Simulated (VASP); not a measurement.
# YSb (zincblende), PBE relaxation of cell and atoms: VASP's output and the unnamed code's

POSCAR

```
Y  Sb
 1.0000000000000000
     0.0000000000000000    3.7127086410999999    3.7127086410999999
     3.7127086410999999    0.0000000000000000    3.7127086410999999
     3.7127086410999999    3.7127086410999999    0.0000000000000000
 Y   Sb
   1   1
Cartesian
  0.0000000000000000  0.0000000000000000  0.0000000000000000
  1.8563543205499999  1.8563543205499999  1.8563543205499999
```

VASP ran with the recommended PBE PAW datasets (16 valence electrons in the cell).

From OUTCAR

```
k-points           NKPTS =     16   k-points in BZ     NKDIM =     16   number of bands    NBANDS=     15

   NELECT =      16.0000    total number of electrons

   dimension x,y,z NGX =    40 NGY =   40 NGZ =   40
   dimension x,y,z NGXF=    80 NGYF=   80 NGZF=   80

  energy-cutoff  :      600.00
  volume of cell :       84.06
      direct lattice vectors                 reciprocal lattice vectors
     0.000000000  3.476901568  3.476901568    -0.143806199  0.143806199  0.143806199
     3.476901568  0.000000000  3.476901568     0.143806199 -0.143806199  0.143806199
     3.476901568  3.476901568  0.000000000     0.143806199  0.143806199 -0.143806199

 k-points in reciprocal lattice and weights: KPOINTS created by Atomic Simulation Env
   0.00000000  0.00000000  0.00000000       0.005
   0.16666667  0.00000000  0.00000000       0.037
   0.33333333  0.00000000  0.00000000       0.037
   0.50000000  0.00000000  0.00000000       0.019
   0.16666667  0.16666667  0.00000000       0.028
   0.33333333  0.16666667  0.00000000       0.111
   0.50000000  0.16666667  0.00000000       0.111
  -0.33333333  0.16666667  0.00000000       0.111
   ...

 E-fermi :   2.2047

 k-point     1 :       0.0000    0.0000    0.0000
  band No.  band energies     occupation
      1     -40.7791      2.00000
      2     -20.7359      2.00000
      3     -20.7359      2.00000
      4     -20.7359      2.00000
      5      -6.2440      2.00000
      6       1.1259      2.00000
      7       1.1259      2.00000
      8       1.1259      2.00000
      9       4.3797      0.00000
     10       4.3797      0.00000
     11       4.4390      0.00000
     12       7.7623      0.00000
     13       7.7623      0.00000
     14       7.7623      0.00000
     15       8.7520      0.00000

 k-point     2 :       0.1667    0.0000    0.0000
  band No.  band energies     occupation
      1     -40.7788      2.00000
      2     -20.7437      2.00000
      3     -20.7370      2.00000
      4     -20.7370      2.00000
      5      -6.1185      2.00000
      6       0.7115      2.00000
      7       1.1936      2.00000
      8       1.1936      2.00000
      9       4.2934      0.00000
     10       4.2934      0.00000
     11       5.1907      0.00000
     12       6.6787      0.00000
     13       7.5418      0.00000
     14       7.5418      0.00000
     15       8.3468      0.00000

 k-point     3 :       0.3333    0.0000    0.0000
  band No.  band energies     occupation
      1     -40.7782      2.00000
      2     -20.7592      2.00000
      3     -20.7393      2.00000
      4     -20.7393      2.00000
      5      -5.8508      2.00000
      6       0.1662      2.00000
      7       1.3072      2.00000
      8       1.3072      2.00000
      9       4.3610      0.00000
     10       4.3610      0.00000
     11       5.0401      0.00000
     12       6.2030      0.00000
     13       6.6239      0.00000
     14       6.6239      0.00000
     15       8.6977      0.00000

 k-point     4 :       0.5000    0.0000    0.0000
  band No.  band energies     occupation
      1     -40.7780      2.00000
      2     -20.7670      2.00000
      3     -20.7404      2.00000
      4     -20.7404      2.00000
      5      -5.7074      2.00000
      6      -0.0318      2.00000
      7       1.3493      2.00000
      8       1.3493      2.00000
      9       4.4106      0.00000
     10       4.6133      0.00000
     11       4.6133      0.00000
     12       5.9716      0.00000
     13       5.9716      0.00000
     14       6.2722      0.00000
     15       9.8758      0.00000

 k-point     5 :       0.1667    0.1667    0.0000
  band No.  band energies     occupation
      1     -40.7787      2.00000
      2     -20.7439      2.00000
      3     -20.7386      2.00000
      4     -20.7386      2.00000
      5      -6.0764      2.00000
      6       0.6139      2.00000
      7       1.2199      2.00000
      8       1.2199      2.00000
      9       3.9561      0.00000
     10       4.5096      0.00000
     11       5.4756      0.00000
     12       6.9518      0.00000
     13       6.9518      0.00000
     14       7.1851      0.00000
     15       8.1453      0.00000

 k-point     6 :       0.3333    0.1667    0.0000
  band No.  band energies     occupation
      1     -40.7782      2.00000
      2     -20.7555      2.00000
      3     -20.7412      2.00000
      4     -20.7411      2.00000
      5      -5.8543      2.00000
      6       0.2373      2.00000
      7       1.2510      2.00000
      8       1.3374      2.00000
      9       3.8023      0.00000
     10       4.6201      0.00000
     11       5.2733      0.00000
     12       6.2516      0.00000
     13       6.4106      0.00000
     14       7.0705      0.00000
     15       8.5442      0.00000

 ...

  Total        0.0008086      0.0008086      0.0008086     -0.0000000      0.0000000     -0.0000000
  in kB        0.0154113      0.0154113      0.0154113     -0.0000000      0.0000000     -0.0000000
  external PRESSURE =       0.0154113 kB  Pullay stress =       0.0000000 kB

 POSITION                                       TOTAL-FORCE (eV/Angst)
 -----------------------------------------------------------------------------------
      0.00000      0.00000      0.00000         0.000000      0.000000      0.000000
      1.73845      1.73845      1.73845        -0.000000     -0.000000     -0.000000
 -----------------------------------------------------------------------------------
    total drift:                                0.000000      0.000000      0.000000

  FREE ENERGIE OF THE ION-ELECTRON SYSTEM (eV)
  ---------------------------------------------------
  free  energy   TOTEN  =       -11.8301014550 eV

  energy  without entropy=      -11.8301014550  energy(sigma->0) =      -11.83010145
```

The two codes use different PAW datasets and cutoffs. VASP's cell holds 16 valence electrons and the unnamed code's 26.

Problem. What does the unnamed code give for the same cell and level of theory?

Solution. relaxed cell vector lengths 4.917, 4.917, 4.917 Å; relaxed cell volume 84.04 Å³.

The unnamed code printed

```
basis re-selected at this cell: Δ(F+E_penalty+E_count) = +1.175e-3 eV, ΔP = -0.004 GPa vs the last step (what re-selecting the basis moved, of the pressure what is left beyond the Pulay correction that the steps carried, after the strain that the cell walked since its last selection, with what the two solves' SCF thresholds leave and, on support functions, any second-order correction that the steps lacked; it is no measure of the basis error at this ecutwfc). This SCF's stress stands 3.31e-2 GPa from its target on what of the cell is left free (relax.cell.stress_tol is 5.00e-2 GPa) and its largest allowed force component is 1.16e-16 eV/Å (relax.f_tol is 5.00e-3 eV/Å): within both
SCF converged after 6 iterations
Free energy (F): -10334.435909 eV
Harris-Foulkes:  -10334.435909 eV  (|F-HF|=3.64e-12)
Internal energy: -10334.435909 eV  (E = F + TS)
E sigma→0 (E₀):  -10334.435909 eV
Fermi energy:    5.840970 eV
--- Per-component energies (eV) ---
  E_band       = -372.358100
  E_kinetic    = 511.255878
  E_local      = -2805.886137  (includes V_loc(G=0)·N_el)
  E_nonlocal   = 413.175443
  E_hartree    = 1177.240472
  E_xc         = -311.193719
  E_vxc        = -294.550932  (∫ρ·V_xc dr)
  E_paw        = -7402.356311  (= ΣΔE_a)
  E_vpaw       = -550.833261  (= ΣTr[D̂ρ^β])
  E_aug_tail   = 0.000001  (compensation charges beyond the density's cutoff)
  E_ewald      = -1916.671536
  E_smearing   = -0.000000  (= −TS)
  E_closure    = 0.000000  (closes the sum)
  Σ components = -10334.435909   (vs F -10334.435909, Δ=0.00e0)
--- Forces (eV/Å), atoms counted from 1 ---
  atom   1  Y      0.00000000    -0.00000000    -0.00000000
  atom   2  Sb    -0.00000000     0.00000000     0.00000000
  max |Σ_I F_I| component: 1.57e-16 eV/Å
--- Stress (GPa, compression-positive) ---
       -0.033082      -0.000000      -0.000000
       -0.000000      -0.033082      -0.000000
       -0.000000      -0.000000      -0.033082
  P = ⅓ Tr σ = -0.0331 GPa (-0.331 kbar)
--- Relaxed structure (4 steps of the walk, 4 accepted, 1 SCFs on fresh bases) ---
  F+E_penalty+E_count = -10334.43590904 eV   max|allowed force component| = 1.156e-16 eV/Å   (the final SCF, on the basis selected at the relaxed cell)
  cell:  # Å, volume = 84.0393 Å³
    - [3.187504708936037e-33, 3.476568598678599, 3.476568598678599]
    - [3.476568598678599, -3.854806168540423e-34, 3.476568598678599]
    - [3.476568598678599, 3.476568598678599, 4.388245981727626e-33]
  atoms:
    - { symbol: Y, position: [9.969531599906451e-34, -4.987467570034501e-34, -5.457575564176423e-35] }
    - { symbol: Sb, position: [0.25, 0.25, 0.25] }
```

Run time: the PBE relaxation behind this (2 atoms in its input) needed 32 s on one MPI rank of Intel Xeon Platinum 8488C. Launch command: `mpirun -np 1 vasp_std`. The host was shared with other jobs.
